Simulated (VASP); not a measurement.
```
CELL_PARAMETERS angstrom
      4.23923     0.00000     0.00000
     -2.11961     3.67128     0.00000
      0.00000     0.00000    25.52328
ATOMIC_POSITIONS crystal
  F  0.66667 0.33333 0.33787
  F  0.33333 0.66667 0.46430
  F  0.00000 0.00000 0.40107
  F  0.00000 0.00000 0.59893
  F  0.66667 0.33333 0.53570
  F  0.33333 0.66667 0.66213
  Pb 0.33333 0.66667 0.36561
  Pb 0.00000 0.00000 0.50000
  Pb 0.66667 0.33333 0.63439
```

All values below come from PBE GGA, VASP's PBE PAW potentials (set 64) (plane waves; VASP). Settings: PREC = Normal, 450 eV cut-off, 6×6×1 Γ-centred mesh, Gaussian smearing of 0.050 eV, potentials F Pb_d.

Problem. Predict the energy per atom (σ→0).

Solution. 
| Property | Value |
|---|---|
| energy per atom (σ→0) | -4.742 eV/atom |

The cell is a thin slab with vacuum, built from PbF2 (fluorite, the β form): (111) face.
